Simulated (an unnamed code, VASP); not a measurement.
## LiCl in two plane-wave programs

Wanted: the spread between two codes on one cell, functional and k mesh. The cell is generated by rule, not measured, and may not be a known phase. The structure shown is the end of the unnamed-code relaxation below.

Calculated with the unnamed code; plane waves, with VASP 6.6.1 beside it; LDA.

The structure was built from a prototype and need not be the compound's stable phase.

## 1. Set-up

The structure is tetragonal, space group I4/mmm (No. 139). The conventional cell has a = 3.642 Å, b = 3.642 Å, c = 4.858 Å, α = 90.00°, β = 90.00°, γ = 90.00°. Nearest to Cl lie 6 Li at 2.43 to 2.58 Å. Li has 6 Cl at 2.43 to 2.58 Å nearest. Farther neighbours and most contacts between anions are not listed.

## 2. The unnamed code: relaxation, LDA

The unnamed code runs on its default PAW (the set named soft_2) files.

This run makes the geometry at which the two programs are then compared.

input.yaml reads:

```yaml
crystal:
  lattice:
    - [3.642, 0.0, 0.0]
    - [0.0, 3.642, 0.0]
    - [0.0, 0.0, 5.1496039441]
  atoms:
    - { symbol: Cl, position: [0.0, 0.0, 0.0] }
    - { symbol: Li, position: [0.5, 0.5, 0.0] }
    - { symbol: Cl, position: [0.5, 0.5, 0.5] }
    - { symbol: Li, position: [0.0, 0.0, 0.5] }
kpoints:
  mp_grid: { grid: [6, 6, 6] }
scf:
  occupations: { method: fixed }
  max_iter: 120
hamiltonian:
  xc: lda
output: {}
relax:
  f_tol: 0.01
  max_steps: 40
  cell: { fix: [a, b, angles] }
```

Launch:

```sh
$ dft run input.yaml --threads 4 --pin off --max-ram 10240MiB --backend cpu --events-out ev --progress --plain --runs-dir out
```

Numbers of over 12 decimals in the logs are rounded to 6 here.

Output:

```text
Engine: dft, aarch64-unknown-linux-gnu
Pseudopotentials: kind: paw
Pseudopotential: Cl, paw, valence charge 7, recommended cutoff 420 eV (normal), Cl.paw
Pseudopotential: Li, paw, valence charge 3, recommended cutoff 420 eV (normal), Li.paw
Functional definition: SPW92
  exchange = slater_x
  correlation = pw_c
Crystal: 4 atoms, lattice volume = 68.305 Å³
Basis set: ecut = 420 eV, 1337 PW (Γ)
Bands: 14, of which v1, the nominal top of the filled ones, is band 10 counted from 1 (9 counted from 0)
Symmetry: 32 space group operations
Space group: I4/mmm (ITA 139), of the structure as read, at distance tolerance 4.1e-5 Å
k-points: 40 of 216
Non-local potential: Cl, projectors of the file, l = 0: 2, l = 1: 2, l = 2: 2
Non-local potential: Li, projectors of the file, l = 0: 3, l = 1: 2, l = 2: 1
PAW form: soft (Blöchl's): semilocal exchange-correlation on the pseudo side does not see the compensation charge
PAW frozen core: Cl, regenerated for the run's functional, and the local potential with it (the file was generated under x = pbe(κ = 0.804, μ = 0.219515), c = pbe(β = 0.066725))
PAW one-centre angular grid: Cl, 110 points (default); XC on 64 Gauss nodes
PAW one-centre angular grid: Li, 110 points (default); XC on 64 Gauss nodes
Initial density: superposition of atomic densities (neutral atoms: chi_scale 0, normalization atom), corrected by the library's trained network
Initial wavefunctions: pseudopotential atomic-orbital guess
Functional: x = slater, c = lda
SCF iter   1: F=—  HF=-2498.882594 eV  |F-HF|=—  |Δ(HF+E_count)|=         —  Δρ=6.94e-3  dr2=2.75e-2  ethr=1.77e-3  ⟨swp⟩=3.8  Hψ=2302  notcnv=0  defer=16
preconditioner: auto → none  [insulator: Δε(μ)=5.853 eV  Ē_g=12.598 eV  n_scr=14 (ndim 8)  ℏωp=18.0 eV  f_vac=0.000  ε∞_Penn≈3.0]
SCF iter   2: F=—  HF=-2498.867890 eV  |F-HF|=—  |Δ(HF+E_count)|=   1.47e-2  Δρ=3.02e-3  dr2=2.60e-3  ethr=1.38e-4  ⟨swp⟩=2.9  Hψ=1346  notcnv=0  defer=80
SCF iter   3: F=—  HF=-2498.865866 eV  |F-HF|=—  |Δ(HF+E_count)|=   2.02e-3  Δρ=7.15e-4  dr2=3.86e-4  ethr=1.30e-5  ⟨swp⟩=2.0  Hψ=1040  notcnv=0  defer=78
SCF iter   4: F=—  HF=-2498.865719 eV  |F-HF|=—  |Δ(HF+E_count)|=   1.47e-4  Δρ=8.97e-5  dr2=2.99e-6  ethr=1.93e-6  ⟨swp⟩=2.4  Hψ=937  notcnv=0  defer=6
SCF iter   5: F=—  HF=-2498.865713 eV  |F-HF|=—  |Δ(HF+E_count)|=   5.94e-6  Δρ=9.88e-6  dr2=4.13e-8  ethr=1.49e-8  ⟨swp⟩=2.5  Hψ=854  notcnv=0
SCF iter   6: F=-2498.865713 eV  HF=-2498.865713 eV  |F-HF|=3.64e-12  |Δ(HF+E_count)|=   1.60e-8  Δρ=7.33e-7  dr2=1.04e-10  ethr=2.07e-10  ⟨swp⟩=2.0  Hψ=1937  notcnv=0
SCF 1 converged in 6 iterations: F = -2498.865713 eV  dr2 = 1.04e-10
  greatest PAW one-centre occupation: 1.000 electrons in one spin orbital (limit 2), on the Li atom at site 3 (counted from 0), in its partial waves of l = 0
relax step   1: F+E_penalty+E_count = -2498.86571284 eV  Δ(F+E_penalty+E_count) = +0.000e0 eV  max|allowed force component| = 2.573e-30 eV/Å  Δτ_max = 0.0000 Å  P = -3.540 GPa  Ω = 68.305 Å³  fix = [a, b, alpha, beta, gamma]  reactions: a -3.540, b -3.540 GPa  (6 SCF iters, dr2 threshold 1.00e-7 eV, accepted)
[...]
relax step   2: F+E_penalty+E_count = -2498.89935144 eV  Δ(F+E_penalty+E_count) = -3.364e-2 eV  max|allowed force component| = 8.258e-31 eV/Å  Δτ_max = 0.0000 Å  P = -2.768 GPa  Ω = 66.448 Å³  energy of the carried Pulay correction = +5.050e-5 eV  fix = [a, b, alpha, beta, gamma]  reactions: a -3.070, b -3.070 GPa  (4 SCF iters, dr2 threshold 4.00e-7 eV, accepted)
[...]
relax step   3: F+E_penalty+E_count = -2498.90987704 eV  Δ(F+E_penalty+E_count) = -1.053e-2 eV  max|allowed force component| = 7.704e-31 eV/Å  Δτ_max = 0.0000 Å  P = -0.997 GPa  Ω = 63.518 Å³  energy of the carried Pulay correction = +1.331e-4 eV  fix = [a, b, alpha, beta, gamma]  reactions: a -2.168, b -2.168 GPa  (5 SCF iters, dr2 threshold 4.00e-7 eV, accepted)
[...]
relax step   4: F+E_penalty+E_count = -2498.91369582 eV  Δ(F+E_penalty+E_count) = -3.819e-3 eV  max|allowed force component| = 7.981e-31 eV/Å  Δτ_max = 0.0000 Å  P = -1.643 GPa  Ω = 64.442 Å³  energy of the carried Pulay correction = +1.066e-4 eV  fix = [a, b, alpha, beta, gamma]  reactions: a -2.476, b -2.476 GPa  (4 SCF iters, dr2 threshold 4.00e-7 eV, accepted)
[...]
relax step   5: F+E_penalty+E_count = -2498.91358625 eV  Δ(F+E_penalty+E_count) = +1.096e-4 eV  max|allowed force component| = 8.936e-31 eV/Å  Δτ_max = 0.0000 Å  P = -1.642 GPa  Ω = 64.442 Å³  fix = [a, b, alpha, beta, gamma]  reactions: a -2.475, b -2.475 GPa  stress off target by 2.46e-2 GPa on what of the cell is left free  SCF on the basis re-selected at this cell (its energy is not comparable with the rows above)  (4 SCF iters)
basis re-selected at this cell: Δ(F+E_penalty+E_count) = +1.096e-4 eV, ΔP = +0.001 GPa vs the last step (what re-selecting the basis moved, of the pressure what is left beyond the Pulay correction that the steps carried, after the strain that the cell walked since its last selection, with what the two solves' SCF thresholds leave and, on support functions, any second-order correction that the steps lacked; it is no m [...]
SCF converged after 4 iterations
Free energy (F): -2498.913586 eV
Harris-Foulkes:  -2498.913586 eV  (|F-HF|=1.36e-12)
Internal energy: -2498.913586 eV  (E = F + TS)
E sigma→0 (E₀):  -2498.913586 eV
Fermi energy:    1.958756 eV
--- Per-component energies (eV) ---
  E_band       = -199.911876
  E_kinetic    = 367.524387
  E_local      = -632.866646  (includes V_loc(G=0)·N_el)
  E_nonlocal   = -5.535344
  E_hartree    = 181.452755
  E_xc         = -234.432320
  E_vxc        = -272.390078  (∫ρ·V_xc dr)
  E_paw        = -1287.689787  (= ΣΔE_a)
  E_vpaw       = -19.549950  (= ΣTr[D̂ρ^β])
  E_aug_tail   = 0.000216  (compensation charges beyond the density's cutoff)
  E_ewald      = -887.747831
  E_core_change = 0.380983  (= ΣΔE_core)
  E_smearing   = -0.000000  (= −TS)
  E_closure    = 0.000000  (closes the sum)
  Σ components = -2498.913586   (vs F -2498.913586, Δ=0.00e0)
--- Forces (eV/Å), atoms counted from 1 ---
  atom   1  Cl     0.00000000    -0.00000000     0.00000000
  atom   2  Li    -0.00000000     0.00000000     0.00000000
  atom   3  Cl    -0.00000000    -0.00000000     0.00000000
  atom   4  Li    -0.00000000    -0.00000000     0.00000000
  max |Σ_I F_I| component: 1.50e-30 eV/Å
--- Stress (GPa, compression-positive) ---
       -2.474579       0.000000       0.000000
        0.000000      -2.474579       0.000000
        0.000000       0.000000       0.024583
  P = ⅓ Tr σ = -1.6415 GPa (-16.415 kbar)
--- Relaxed structure (4 steps of the walk, 4 accepted, 1 SCFs on fresh bases) ---
  F+E_penalty+E_count = -2498.91358625 eV   max|allowed force component| = 8.936e-31 eV/Å   (the final SCF, on the basis selected at the relaxed cell)
  cell:  # Å, volume = 64.4422 Å³
    - [3.642, 0, 0.0]
    - [0, 3.642, 0.0]
    - [0.0, 0.0, 4.858366]
  atoms:
    - { symbol: Cl, position: [0, 0, 0.0] }
    - { symbol: Li, position: [0.5, 0.5, 0.0] }
    - { symbol: Cl, position: [0.5, 0.5, 0.5] }
    - { symbol: Li, position: [0, 0, 0.5] }
```

Wall time 2.4 s (4 threads of Arm Neoverse V1, shared host); peak memory 0.34 GiB.

In the SCF lines HF is the Harris–Foulkes energy and dr2 the Hartree energy of the density residual, in eV; the loop may stop once dr2 is under the threshold and the program's other checks hold. Hψ counts applications of the Hamiltonian.

## 3. VASP: single point, LDA

The same cell, functional (in two slightly different forms) and mesh now go to VASP, with its own data sets.

Lines of VASP's logs that name or quote its potential files are left out.

INCAR reads:

```
SYSTEM = LiCl
  PREC = Accurate
  ENCUT = 520
  EDIFF = 1E-7
  ISMEAR = 0
  SIGMA = 0.01
  LREAL = .FALSE.
  LASPH = .TRUE.
  NELM = 80
  ALGO = Normal
  ISIF = 2
  LWAVE = .FALSE.
  LCHARG = .FALSE.
  GGA = CA
  NBANDS = 18
```

POSCAR reads:

```
LiCl
1.0
    3.6420000000      0.0000000000      0.0000000000
    0.0000000000      3.6420000000      0.0000000000
    0.0000000000      0.0000000000      4.8583659112
Cl Li
2 2
Direct
    0.0000000000      0.0000000000      0.0000000000
    0.5000000000      0.5000000000      0.5000000000
    0.5000000000      0.5000000000      0.0000000000
    0.0000000000      0.0000000000      0.5000000000
```

KPOINTS reads:

```
regular mesh
0
G
  6 6 6
  0 0 0
```

The projector-augmented-wave data sets are Cl and Li_sv (LDA family, release 64).

Launch:

```sh
$ mpirun -np 1 vasp_std > vasp.out
```

Output:

```text
[banner, memory and clock lines left out]
POSCAR found type information on POSCAR ClLi
 POSCAR found :  2 types and       4 ions
 LDA part: xc-table for (Slater(with rela. corr.)+CA(PZ))
 , standard interpolation
 POSCAR, INCAR and KPOINTS ok, starting setup
 FFT: planning ... GRIDC
 FFT: planning ... GRID_SOFT
 FFT: planning ... GRID
 WAVECAR not read
 entering main loop
N       E                     dE             d eps       ncg     rms          rms(c)
DAV:   1     0.109168808462E+03    0.10917E+03   -0.88972E+03  1440   0.107E+03
DAV:   2    -0.459880140878E+01   -0.11377E+03   -0.11018E+03  1800   0.236E+02
DAV:   3    -0.160367087067E+02   -0.11438E+02   -0.11371E+02  2646   0.583E+01
DAV:   4    -0.162951366182E+02   -0.25843E+00   -0.25782E+00  1964   0.103E+01
DAV:   5    -0.163046971317E+02   -0.95605E-02   -0.95580E-02  2094   0.167E+00    0.343E+00
DAV:   6    -0.161690642558E+02    0.13563E+00   -0.18230E-01  1760   0.208E+00    0.237E+00
DAV:   7    -0.161537889639E+02    0.15275E-01   -0.61818E-02  2032   0.125E+00    0.111E+00
DAV:   8    -0.161539597877E+02   -0.17082E-03   -0.11799E-02  2018   0.621E-01    0.198E-01
DAV:   9    -0.161538918295E+02    0.67958E-04   -0.51064E-04  1874   0.143E-01    0.779E-02
DAV:  10    -0.161539043059E+02   -0.12476E-04   -0.52289E-05  2072   0.468E-02    0.248E-02
DAV:  11    -0.161539026713E+02    0.16345E-05   -0.65918E-06  1776   0.169E-02    0.692E-03
DAV:  12    -0.161539026274E+02    0.43909E-07   -0.81245E-07  2250   0.412E-03
   1 F= -.16153903E+02 E0= -.16153903E+02  d E =-.475889E-73
```

OUTCAR, selected parts (step 3):

```text
 ion  position               nearest neighbor table
   1  0.000  0.000  0.000-   4 2.43   4 2.43   3 2.58   3 2.58   3 2.58   3 2.58
   2  0.500  0.500  0.500-   3 2.43   3 2.43   4 2.58   4 2.58   4 2.58   4 2.58
   3  0.500  0.500  0.000-   2 2.43   2 2.43   1 2.58   1 2.58   1 2.58   1 2.58
   4  0.000  0.000  0.500-   1 2.43   1 2.43   2 2.58   2 2.58   2 2.58   2 2.58

   2 primitive cells build up your supercell.

   2 primitive cells build up your supercell.

----------------------------------------------------------------------------------------

  volume of cell :      32.2211

  direct lattice vectors                    reciprocal lattice vectors
    -1.821000000 -1.821000000 -2.429182956     0.000000000 -0.274574410 -0.205830524
     1.821000000  1.821000000 -2.429182956     0.274574410  0.000000000 -0.205830524
     1.821000000 -1.821000000  2.429182956     0.274574410 -0.274574410  0.000000000

 Following reciprocal coordinates:
            Coordinates               Weight
  0.000000  0.000000  0.000000      1.000000
  0.166667  0.000000  0.000000      4.000000
  0.333333  0.000000  0.000000      4.000000
  0.500000  0.000000  0.000000      2.000000
  0.166667  0.166667  0.000000      4.000000
  0.333333  0.166667  0.000000      8.000000
  0.500000  0.166667  0.000000      4.000000
  0.333333  0.333333  0.000000      4.000000
  0.500000  0.333333  0.000000      4.000000
  0.500000  0.500000  0.000000      1.000000
[...]
18      12.3223      0.00000

 k-point    14 :       0.5000    0.0000    0.1667
  band No.  band energies     occupation
      1     -41.5783      2.00000
      2     -41.5783      2.00000
      3     -12.0300      2.00000
      4     -12.0300      2.00000
      5      -1.7857      2.00000
      6      -1.7857      2.00000
      7      -0.3588      2.00000
      8      -0.3588      2.00000
      9       0.4162      2.00000
     10       0.4162      2.00000
     11       8.3192      0.00000
     12       8.3192      0.00000
     13      10.4682      0.00000
     14      10.4682      0.00000
     15      10.7819      0.00000
     16      10.7819      0.00000
     17      12.5283      0.00000
     18      12.5283      0.00000

 k-point    15 :       0.1667    0.1667    0.1667
  band No.  band energies     occupation
      1     -41.5809      2.00000
      2     -41.5768      2.00000
      3     -12.4492      2.00000
      4     -11.7694      2.00000
      5      -1.9339      2.00000
      6      -1.0375      2.00000
      7      -0.4141      2.00000
      8      -0.2636      2.00000
      9       0.4503      2.00000
     10       0.6060      2.00000
     11       8.3289      0.00000
     12       9.3929      0.00000
     13       9.8507      0.00000
     14      10.8505      0.00000
     15      11.0841      0.00000
     16      11.1173      0.00000
     17      12.8666      0.00000
     18      13.1515      0.00000

 k-point    16 :       0.3333    0.1667    0.1667
  band No.  band energies     occupation
      1     -41.5795      2.00000
      2     -41.5772      2.00000
      3     -12.2219      2.00000
      4     -11.8143      2.00000
      5      -1.8371      2.00000
      6      -1.2185      2.00000
      7      -1.1672      2.00000
      8      -0.0399      2.00000
      9       0.1294      2.00000
     10       0.3141      2.00000
     11       8.8697      0.00000
     12       9.3997      0.00000
     13      10.0524      0.00000
     14      10.1147      0.00000
     15      10.8875      0.00000
     16      11.5313      0.00000
     17      12.1203      0.00000
     18      12.2972      0.00000

 [... further k-points ...]

------------------------ aborting loop because EDIFF is reached ----------------------------------------

  FORCE on cell =-STRESS in cart. coord.  units (eV):
  Direction    XX          YY          ZZ          XY          YZ          ZX
  --------------------------------------------------------------------------------------
  augment     5.45495     5.45495     5.49131     0.00000    -0.00000     0.00000
  -------------------------------------------------------------------------------------
  Total       -1.0241769     -1.0241769     -0.0128906      0.0000000      0.0000000     -0.0000000
  in kB      -25.4633459    -25.4633459     -0.3204890      0.0000000      0.0000000     -0.0000000
  external PRESSURE =     -17.0823936 kB  Pullay stress =       0.0000000 kB

 VOLUME and BASIS-vectors are now :
 -----------------------------------------------------------------------------
  energy-cutoff  :      520.00
  volume of cell :       64.44
      direct lattice vectors                 reciprocal lattice vectors
     3.642000000  0.000000000  0.000000000     0.274574410  0.000000000  0.000000000
     0.000000000  3.642000000  0.000000000     0.000000000  0.274574410  0.000000000
     0.000000000  0.000000000  4.858365911     0.000000000  0.000000000  0.205830524

 POSITION                                       TOTAL-FORCE (eV/Angst)
 -----------------------------------------------------------------------------------
      0.00000      0.00000      0.00000         0.000000     -0.000000      0.000000
      1.82100      1.82100      2.42918         0.000000     -0.000000     -0.000000
      1.82100      1.82100      0.00000        -0.000000      0.000000      0.000000
      0.00000      0.00000      2.42918         0.000000     -0.000000      0.000000
 -----------------------------------------------------------------------------------
    total drift:                                0.000000      0.000000      0.000000

  FREE ENERGIE OF THE ION-ELECTRON SYSTEM (eV)
  ---------------------------------------------------
  free  energy   TOTEN  =       -16.1539026274 eV

  energy  without entropy=      -16.1539026274  energy(sigma->0) =      -16.15390263

[... 8 further parts left out ...]
```

The run ends at a pressure of -1.71 GPa.

## 4. Comparison

Known differences besides the potentials themselves: the two LDA forms differ slightly; fixed occupations in the unnamed code, narrow Gaussian smearing in VASP; the cutoff is 420 eV in the unnamed code and 520 eV in VASP; VASP's log shows a relativistic correction to its local exchange, the unnamed code's none; the unnamed code's pressure holds a Pulay correction, VASP's none. Total energies have different zeros and are not compared.

Both answers:

| quantity | unnamed code | VASP | difference |
| --- | --- | --- | --- |
| pressure (GPa) | -1.64 | -1.71 | +0.07 |
| gap on the k mesh (eV) | 6.196 | 6.215 | -0.020 |

A gap on the mesh is an upper bound, since the band edges may lie between its points.

## 5. Summary of results

| Quantity | Value |
| --- | --- |
| difference in gap on the k mesh (single point, LDA) | -0.020 eV |

**Reading.** The difference in gap on the k mesh is -0.020 eV (single point, LDA), within the 0.08 eV picked in this series as the mark of a large difference. 1 further pair of this series is not shown here. How closely two codes agree says nothing of how well the functional describes the real material.

[Lines on the potential files, build, host, timing and source positions are cut from VASP's logs without a mark.]

[Logs are printed without paths, hosts, clocks, repeated set-up lines and the standing remarks that a program may print on its own settings, such as how far it seeks lower states.]

[Hosts, paths, dates, database ids (printed as entryN), source tags and the programs' standing remarks are cut or masked in the printed files.]

[VASP runs that did not converge can be left out without a line of their own.]
